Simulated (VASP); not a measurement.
## LuPb with PBE: from relaxation to properties

Aim: relax LuPb, then compute properties on the relaxed cell. The steps: first try, relaxing cell and atoms (PBE), second relaxation, single point with fields (PBE), band structure (PBE), total and projected DOS (PBE), volume scan with PBE, fit for PBE, bands along the symmetry lines (PBE + SOC) and bands along the symmetry lines (PBE) with a changed input. The cell is invented: it takes the structure of a Materials Project entry for SbPb (space group 225 there), with some of its atoms replaced by other elements, volume scaled by an estimate. It may not be a known or stable phase.

Program: VASP 6.6.1. Level of theory: PBE, 4f electrons in the core; plane waves and PAW (Pb_d, Lu_3), in the first sound run; inputs show where later runs differ. Results are calculated unless marked as measured.

The structure was built from a prototype and need not be the compound's stable phase.

## Step 1: The structure

Before any relaxation, the start is as follows. The structure is cubic, space group Fm-3m (No. 225). The conventional cell has a = 5.893 Å, b = 5.893 Å, c = 5.893 Å, α = 90.00°, β = 90.00°, γ = 90.00°. Nearest to Pb lie 6 Lu at 2.95 Å. Nearest to Lu lie 6 Pb at 2.95 Å. It derives from SbPb. It takes the structure of a Materials Project entry for SbPb (space group 225 there), with some of its atoms replaced by other elements, volume scaled by an estimate. Farther neighbours are not listed.

## Step 2: First try

This run is made with a changed input; what comes of it follows.

INCAR reads:

```
SYSTEM = LuPb
PREC = Accurate
ENCUT = 400
EDIFF = 1E-06
NELM = 58
ISMEAR = 1
SIGMA = 0.2
LREAL = .FALSE.
ALGO = Normal
GGA = PE
LORBIT = 11
LWAVE = .FALSE.
LCHARG = .FALSE.
IBRION = 1
NSW = 30
ISIF = 3
EDIFFG = -0.01
POTIM = 2
```

POSCAR reads:

```
LuPb
1.0
    0.0000000000      2.9465260000      2.9465260000
    2.9465260000      0.0000000000      2.9465260000
    2.9465260000      2.9465260000      0.0000000000
Pb Lu
1 1
Direct
    0.0000000000      0.0000000000      0.0000000000
    0.5000000000      0.5000000000      0.5000000000
```

KPOINTS reads:

```
Automatic mesh
0
Gamma
7 7 7
0 0 0
```

PAW data sets: Pb_d and Lu_3 (PBE family, release 64).

Launch:

```bash
$ mpirun -np 1 vasp_std
```

Log:

```text
[banner, memory and clock lines left out]
running    1 mpi-ranks, on    1 nodes
 distrk:  each k-point on    1 cores,    1 groups
 distr:  one band on    1 cores,    1 groups

 POSCAR found type information on POSCAR PbLu
 POSCAR found :  2 types and       2 ions
 LDA part: xc-table for (Slater+PW92), standard interpolation
 POSCAR, INCAR and KPOINTS ok, starting setup
 FFT: planning ... GRIDC
 FFT: planning ... GRID_SOFT
 FFT: planning ... GRID
 WAVECAR not read
 entering main loop
       N       E                     dE             d eps       ncg     rms          rms(c)
DAV:   1     0.140775854367E+03    0.14078E+03   -0.98435E+03   900   0.152E+03
DAV:   2    -0.134348062963E+01   -0.14212E+03   -0.14047E+03   935   0.579E+02
DAV:   3    -0.804614509024E+01   -0.67027E+01   -0.66595E+01   935   0.881E+01
DAV:   4    -0.821324030486E+01   -0.16710E+00   -0.16624E+00   778   0.145E+01
DAV:   5    -0.822117409488E+01   -0.79338E-02   -0.79340E-02   942   0.376E+00    0.218E+01
DAV:   6    -0.817950369965E+01    0.41670E-01   -0.86350E-02   846   0.648E+00    0.129E+01
DAV:   7    -0.818413681036E+01   -0.46331E-02   -0.11900E-01   874   0.707E+00    0.596E-01
DAV:   8    -0.818297838484E+01    0.11584E-02   -0.10637E-02   857   0.183E+00    0.119E-01
DAV:   9    -0.818302102900E+01   -0.42644E-04   -0.80964E-04  1105   0.343E-01    0.321E-02
DAV:  10    -0.818302622273E+01   -0.51937E-05   -0.21388E-05   799   0.497E-02    0.927E-03
DAV:  11    -0.818302806567E+01   -0.18429E-05   -0.65208E-06   854   0.365E-02    0.597E-03
DAV:  12    -0.818302822129E+01   -0.15562E-06   -0.34938E-07   454   0.119E-02
   1 F= -.81830282E+01 E0= -.81830891E+01  d E =-.818303E+01
 BRION: g(F)=  0.115E-61 g(S)=  0.368E+01
 bond charge predicted
       N       E                     dE             d eps       ncg     rms          rms(c)
DAV:   1    -0.125219334277E+03   -0.11704E+03   -0.54048E+03   824   0.113E+03    0.928E+01
DAV:   2    -0.418896504313E+02    0.83330E+02   -0.58367E+02  1127   0.406E+02    0.405E+01
DAV:   3    -0.131922329343E+02    0.28697E+02   -0.54162E+01   691   0.627E+01    0.244E+01
DAV:   4    -0.572305730878E+01    0.74692E+01   -0.43991E+01   635   0.503E+01    0.725E+00
DAV:   5    -0.554775529331E+01    0.17530E+00   -0.52062E+00  1058   0.245E+01    0.242E+00
DAV:   6    -0.554303028819E+01    0.47250E-02   -0.20582E-01   811   0.438E+00    0.635E-01
DAV:   7    -0.554858917938E+01   -0.55589E-02   -0.30395E-02  1054   0.133E+00    0.289E-01
DAV:   8    -0.554877412798E+01   -0.18495E-03   -0.70392E-03   867   0.871E-01    0.651E-02
DAV:   9    -0.554878719987E+01   -0.13072E-04   -0.23929E-04  1043   0.169E-01    0.300E-02
DAV:  10    -0.554883358522E+01   -0.46385E-04   -0.26742E-04   867   0.125E-01    0.129E-02
DAV:  11    -0.554882658029E+01    0.70049E-05   -0.68027E-05   932   0.683E-02    0.518E-03
DAV:  12    -0.554882690098E+01   -0.32069E-06   -0.16327E-06   580   0.948E-03
   2 F= -.55488269E+01 E0= -.55487928E+01  d E =0.263420E+01
[...]
3 F= -.82597959E+01 E0= -.82613196E+01  d E =-.271097E+01
[...]
4 F= -.81224796E+01 E0= -.81223087E+01  d E =0.137316E+00
[...]
5 F= -.84314332E+01 E0= -.84329050E+01  d E =-.308954E+00
[...]
6 F= -.84370197E+01 E0= -.84385217E+01  d E =-.558648E-02
 BRION: g(F)=  0.840E-59 g(S)=  0.153E-02 retain N=  1 mean eig= 0.18
 eig:   0.178
 bond charge predicted
       N       E                     dE             d eps       ncg     rms          rms(c)
DAV:   1    -0.843988319637E+01   -0.28635E-02   -0.89447E-02   600   0.672E+00    0.325E-01
DAV:   2    -0.843762542480E+01    0.22578E-02   -0.60995E-03   889   0.148E+00    0.111E-01
DAV:   3    -0.843715107229E+01    0.47435E-03   -0.15270E-03   852   0.748E-01    0.219E-02
DAV:   4    -0.843715044453E+01    0.62777E-06   -0.12980E-04  1026   0.164E-01    0.183E-02
DAV:   5    -0.843715277307E+01   -0.23285E-05   -0.60915E-06   725   0.454E-02    0.483E-03
DAV:   6    -0.843715329911E+01   -0.52604E-06   -0.95114E-07   398   0.240E-02
   7 F= -.84371533E+01 E0= -.84386570E+01  d E =-.133629E-03
 BRION: g(F)=  0.172E-59 g(S)=  0.698E-05 retain N=  1 mean eig= 0.17
 eig:   0.167
 reached required accuracy - stopping structural energy minimisation
```

The job ended after 31 s (1 MPI rank of Intel Xeon 6975P-C (Granite Rapids), shared host; peak memory 0.16 GiB).

Lines that name or quote the potential files are left out of all logs, and their timing lines are given in words.

OUTCAR, selected parts (step 2):

```text
ion  position               nearest neighbor table
   1  0.000  0.000  0.000-   2 2.95   2 2.95   2 2.95   2 2.95   2 2.95   2 2.95
   2  0.500  0.500  0.500-   1 2.95   1 2.95   1 2.95   1 2.95   1 2.95   1 2.95

  LATTYP: Found a face centered cubic cell.
 ALAT       =     5.8930520000

 Subroutine GETGRP returns: Found 48 space group operations
 (whereof 48 operations were pure point group operations)

The static configuration has the point symmetry O_h .

 Found     20 irreducible k-points:

   k-points           NKPTS =     20   k-points in BZ     NKDIM =     20   number of bands    NBANDS=     15

   dimension x,y,z NGX =    28 NGY =   28 NGZ =   28
   dimension x,y,z NGXF=    56 NGYF=   56 NGZF=   56

   ENCUT  =  400.0 eV  29.40 Ry    5.42 a.u.   6.80  6.80  6.80*2*pi/ulx,y,z

   NELECT =      23.0000    total number of electrons

 k-points in reciprocal lattice and weights: Automatic mesh
   0.00000000  0.00000000  0.00000000       0.003
   0.14285714  0.00000000  0.00000000       0.023
   0.28571429  0.00000000  0.00000000       0.023
   0.42857143  0.00000000  0.00000000       0.023
   0.14285714  0.14285714  0.00000000       0.017
   0.28571429  0.14285714  0.00000000       0.070
   0.42857143  0.14285714  0.00000000       0.070
  -0.42857143  0.14285714  0.00000000       0.070
  -0.28571429  0.14285714  0.00000000       0.070
[...]
-0.42857143  0.42857143  0.14285714       0.070
  -0.28571429  0.42857143  0.14285714       0.070

 average (electrostatic) potential at core
       1 -92.0754       2 -31.2411

 E-fermi :   4.5665

 k-point     1 :       0.0000    0.0000    0.0000
  band No.  band energies     occupation
    ...
      5     -11.6294      2.00000
      6     -11.5396      2.00000
      7     -11.5396      2.00000
      8     -11.5396      2.00000
      9      -5.0523      2.00000
     10       6.4613     -0.00000
     11       6.4613     -0.00000
     12       6.4613     -0.00000
     13       7.2452     -0.00000
     14       7.2452     -0.00000
    ...

 k-point     2 :       0.1429    0.0000    0.0000
  band No.  band energies     occupation
    ...
      5     -11.6193      2.00000
      6     -11.5366      2.00000
      7     -11.5336      2.00000
      8     -11.5336      2.00000
      9      -4.8167      2.00000
     10       4.7084      0.07369
     11       5.6590     -0.00000
     12       5.6590     -0.00000
     13       6.8301     -0.00000
     14       6.8301     -0.00000
    ...

 k-point     3 :       0.2857    0.0000    0.0000
  band No.  band energies     occupation
    ...
      8     -11.5200      2.00000
      9      -4.1752      2.00000
     10       2.4647      2.00000
     11       4.6059      0.67305
     12       4.6059      0.67305
     13       7.0663     -0.00000
     14       7.3299     -0.00000
     15       7.3299     -0.00000

  Total        0.0049110      0.0049110      0.0049110     -0.0000000     -0.0000000      0.0000000
  in kB        0.1322819      0.1322819      0.1322819     -0.0000000     -0.0000000      0.0000000
  external PRESSURE =       0.1322819 kB  Pullay stress =       0.0000000 kB

  energy-cutoff  :      400.00
  volume of cell :       59.48
      direct lattice vectors                 reciprocal lattice vectors
     0.000000000  3.098249416  3.098249416    -0.161381455  0.161381455  0.161381455
     3.098249416 -0.000000000  3.098249416     0.161381455 -0.161381455  0.161381455
     3.098249416  3.098249416  0.000000000     0.161381455  0.161381455 -0.161381455

 POSITION                                       TOTAL-FORCE (eV/Angst)
 -----------------------------------------------------------------------------------
     -0.00000     -0.00000      0.00000         0.000000     -0.000000      0.000000
      3.09825      3.09825      3.09825        -0.000000      0.000000     -0.000000
 -----------------------------------------------------------------------------------
    total drift:                                0.000000      0.000000      0.000000

  FREE ENERGIE OF THE ION-ELECTRON SYSTEM (eV)
  ---------------------------------------------------
  free  energy   TOTEN  =        -8.4371532991 eV

  energy  without entropy=       -8.4416644829  energy(sigma->0) =       -8.43865703

 reached required accuracy - stopping structural energy minimisation

 total charge
# of ion       s       p       d       tot
------------------------------------------
    1        1.277   1.163   9.769  12.209
    2        0.368   6.409   0.922   7.698
--------------------------------------------------
tot          1.645   7.572  10.691  19.907

[... 3 further parts left out ...]
```

CONTCAR:

```
LuPb
   1.00000000000000
     0.0000000000000000    3.0982494162763552    3.0982494162763565
     3.0982494162763570   -0.0000000000000000    3.0982494162763565
     3.0982494162763570    3.0982494162763552    0.0000000000000000
  Pb              Lu
     1     1
Direct
     0.0000000000000000    0.0000000000000000   -0.0000000000000000
     0.5000000000000000    0.5000000000000000    0.5000000000000000
```

The run converged. In volume (within 0.3 %) and energy (within 2 meV an atom) it ends like the sound relaxation.

Settings moved from the usual: NELM = 58, NSW = 30, POTIM = 2.0 and IBRION = 1.

## Step 3: Relaxing cell and atoms (PBE)

The start need not lie at this functional's minimum. ISIF = 3 frees volume, shape and positions, and EDIFFG sets the threshold on forces and stress at which the search stops.

INCAR reads:

```
SYSTEM = LuPb
PREC = Accurate
ENCUT = 400
EDIFF = 1E-06
NELM = 100
ISMEAR = 1
SIGMA = 0.2
LREAL = .FALSE.
ALGO = Normal
GGA = PE
LORBIT = 11
LWAVE = .FALSE.
LCHARG = .FALSE.
IBRION = 2
NSW = 60
ISIF = 3
EDIFFG = -0.01
```

POSCAR is that of step 2.

KPOINTS is that of step 2.

Launch:

```bash
$ mpirun -np 1 vasp_std
```

Log:

```text
[... set-up lines as in an earlier step ...]
 entering main loop
       N       E                     dE             d eps       ncg     rms          rms(c)
[... 12 cycles as in an earlier step ...]
   1 F= -.81830282E+01 E0= -.81830891E+01  d E =-.818303E+01
 curvature:   0.00 expect dE= 0.000E+00 dE for cont linesearch  0.000E+00
 trial: gam= 0.00000 g(F)=  0.287E-62 g(S)=  0.921E+00 ort = 0.000E+00 (trialstep = 0.100E+01)
 search vector abs. value=  0.921E+00
 bond charge predicted
       N       E                     dE             d eps       ncg     rms          rms(c)
DAV:   1    -0.182387678825E+02   -0.10056E+02   -0.42821E+02   600   0.501E+02    0.196E+01
DAV:   2    -0.109267342003E+02    0.73120E+01   -0.28862E+01  1040   0.960E+01    0.777E+00
DAV:   3    -0.838084135283E+01    0.25459E+01   -0.10056E+01   824   0.549E+01    0.132E+00
DAV:   4    -0.836471627478E+01    0.16125E-01   -0.43662E-01  1064   0.117E+01    0.106E+00
DAV:   5    -0.835518030136E+01    0.95360E-02   -0.50863E-02   810   0.413E+00    0.501E-01
DAV:   6    -0.835156799041E+01    0.36123E-02   -0.29848E-02   997   0.308E+00    0.934E-02
DAV:   7    -0.835132535312E+01    0.24264E-03   -0.19644E-03   803   0.618E-01    0.304E-02
DAV:   8    -0.835132334620E+01    0.20069E-05   -0.10257E-04  1172   0.159E-01    0.124E-02
DAV:   9    -0.835132134499E+01    0.20012E-05   -0.15402E-05   852   0.490E-02    0.495E-03
DAV:  10    -0.835132065167E+01    0.69332E-06   -0.18484E-06   594   0.169E-02
   2 F= -.83513207E+01 E0= -.83526938E+01  d E =-.168292E+00
 trial-energy change:   -0.168292  1 .order   -0.240739   -0.920823    0.439344
 step:   0.6003(harm=  0.6770)  dis= 0.00000  next Energy=    -8.443746 (dE=-0.261E+00)
 bond charge predicted
       N       E                     dE             d eps       ncg     rms          rms(c)
DAV:   1    -0.103669074166E+02   -0.20156E+01   -0.57118E+01   600   0.163E+02    0.855E+00
DAV:   2    -0.872548753690E+01    0.16414E+01   -0.45311E+00   873   0.411E+01    0.277E+00
DAV:   3    -0.844123723604E+01    0.28425E+00   -0.88525E-01   888   0.176E+01    0.627E-01
DAV:   4    -0.843638800593E+01    0.48492E-02   -0.96161E-02  1034   0.458E+00    0.492E-01
DAV:   5    -0.843718508871E+01   -0.79708E-03   -0.40671E-03   741   0.838E-01    0.765E-02
DAV:   6    -0.843716129426E+01    0.23794E-04   -0.59308E-04  1129   0.510E-01    0.486E-02
DAV:   7    -0.843715857828E+01    0.27160E-05   -0.14929E-05   812   0.362E-02    0.294E-02
DAV:   8    -0.843715153944E+01    0.70388E-05   -0.13848E-05   845   0.289E-02    0.333E-03
DAV:   9    -0.843715186561E+01   -0.32616E-06   -0.62227E-07   447   0.152E-02
   3 F= -.84371519E+01 E0= -.84386554E+01  d E =-.254124E+00
 curvature:  -0.32 expect dE=-0.112E-05 dE for cont linesearch -0.112E-05
 trial: gam= 0.00000 g(F)=  0.181E-59 g(S)=  0.349E-05 ort =-0.179E-02 (trialstep = 0.920E+00)
 search vector abs. value=  0.349E-05
 reached required accuracy - stopping structural energy minimisation
```

Elapsed: 13 s, on 1 MPI rank; peak memory 0.16 GiB.

From OUTCAR (step 3):

```text
The static configuration has the point symmetry O_h .

 Found     20 irreducible k-points:

   NELECT =      23.0000    total number of electrons

 E-fermi :   4.5631

 k-point     1 :       0.0000    0.0000    0.0000
  band No.  band energies     occupation
    ...
      5     -11.6324      2.00000
      6     -11.5426      2.00000
      7     -11.5426      2.00000
      8     -11.5426      2.00000
      9      -5.0538      2.00000
     10       6.4577     -0.00000
     11       6.4577     -0.00000
     12       6.4577     -0.00000
     13       7.2403     -0.00000
     14       7.2403     -0.00000
    ...

 k-point     2 :       0.1429    0.0000    0.0000
  band No.  band energies     occupation
    ...
      5     -11.6223      2.00000
      6     -11.5396      2.00000
      7     -11.5367      2.00000
      8     -11.5367      2.00000
      9      -4.8184      2.00000
     10       4.7044      0.07581
     11       5.6552     -0.00000
     12       5.6552     -0.00000
     13       6.8262     -0.00000
     14       6.8262     -0.00000
    ...

  Total       -0.0069469     -0.0069469     -0.0069469      0.0000000      0.0000000     -0.0000000
  in kB       -0.1870334     -0.1870334     -0.1870334      0.0000000      0.0000000     -0.0000000
  external PRESSURE =      -0.1870334 kB  Pullay stress =       0.0000000 kB

  energy-cutoff  :      400.00
  volume of cell :       59.51
      direct lattice vectors                 reciprocal lattice vectors
     0.000000000  3.098726610  3.098726610    -0.161356603  0.161356603  0.161356603
     3.098726610 -0.000000000  3.098726610     0.161356603 -0.161356603  0.161356603
     3.098726610  3.098726610  0.000000000     0.161356603  0.161356603 -0.161356603

 POSITION                                       TOTAL-FORCE (eV/Angst)
 -----------------------------------------------------------------------------------
      0.00000      0.00000      0.00000         0.000000      0.000000      0.000000
      3.09873      3.09873      3.09873        -0.000000     -0.000000     -0.000000
 -----------------------------------------------------------------------------------
    total drift:                                0.000000      0.000000      0.000000

  FREE ENERGIE OF THE ION-ELECTRON SYSTEM (eV)
  ---------------------------------------------------
  free  energy   TOTEN  =        -8.4371518656 eV

  energy  without entropy=       -8.4416623312  energy(sigma->0) =       -8.43865535

 total charge
# of ion       s       p       d       tot
------------------------------------------
    1        1.277   1.163   9.769  12.209
    2        0.368   6.408   0.921   7.697
--------------------------------------------------
tot          1.645   7.571  10.690  19.906

[... 8 parts as in an earlier step ...]

[... 5 further parts left out ...]
```

The data set Lu_3 holds the 4f electrons frozen in the core, so no f bands or f moments appear. This run has no spin polarisation. Its electron count is odd, so without a moment it is a metal by construction. The k-mesh is coarse for a metal. After so large a change of volume the plane waves of the start cell no longer fit, so the final stress carries a basis-set error. The run keeps the 48 symmetry operations of its start, so it cannot find a distortion of lower symmetry.

The steps of the relaxation:

```csv
step,energy less that of the first step (eV),largest force (eV/Å),pressure (GPa),volume (Å³)
1,0.0000,0.0000,11.17,51.16
2,-0.1683,0.0000,-4.16,65.54
3,-0.2541,0.0000,-0.02,59.51
```

```csv
"conventional cell, symmetrised",before,after,change
a (Å),5.893,6.197,+5.2 %
b (Å),5.893,6.197,+5.2 %
c (Å),5.893,6.197,+5.2 %
volume (Å³/atom),25.58,29.75,+16.3 %
```

The relaxed structure:

```cif
data_structure
_symmetry_space_group_name_H-M 'P 1'
_symmetry_Int_Tables_number 1
_cell_length_a 4.3823
_cell_length_b 4.3823
_cell_length_c 4.3823
_cell_angle_alpha 60.000
_cell_angle_beta 60.000
_cell_angle_gamma 60.000
_cell_volume 59.51
loop_
_atom_site_label
_atom_site_type_symbol
_atom_site_fract_x
_atom_site_fract_y
_atom_site_fract_z
_atom_site_occupancy
Pb1 Pb 0.00000 0.00000 0.00000 1
Lu2 Lu 0.50000 0.50000 0.50000 1
```

Numbers from this step:

- electrons: 23
- bands: 15
- irreducible k-points: 20
- symmetry operations: 48
- free energy (TOTEN): -8.437 eV
- energy at zero smearing: -8.439 eV
- Fermi energy: 4.563 eV
- pressure: -0.01870 GPa
- metallic, judged on the points sampled: yes
- SCF cycles over all ionic steps: 31

It ends with forces that vanish by symmetry and a pressure of -0.02 GPa.

[end of part 1 of 5]

[Lines on the potential files, build, host, timing and source positions are cut from VASP's logs without a mark.]

[Logs are printed without paths, hosts, clocks, repeated set-up lines and the standing remarks that a program may print on its own settings, such as how far it seeks lower states.]

[Hosts, paths, dates, database ids (printed as entryN), source tags and the programs' standing remarks are cut or masked in the printed files.]

[A measured line is paired with the nearest computed mode of its activity, which favours agreement.]

[In band tables of VASP the shares of atoms and orbitals are scaled to a sum of 1 inside the atoms' spheres.]
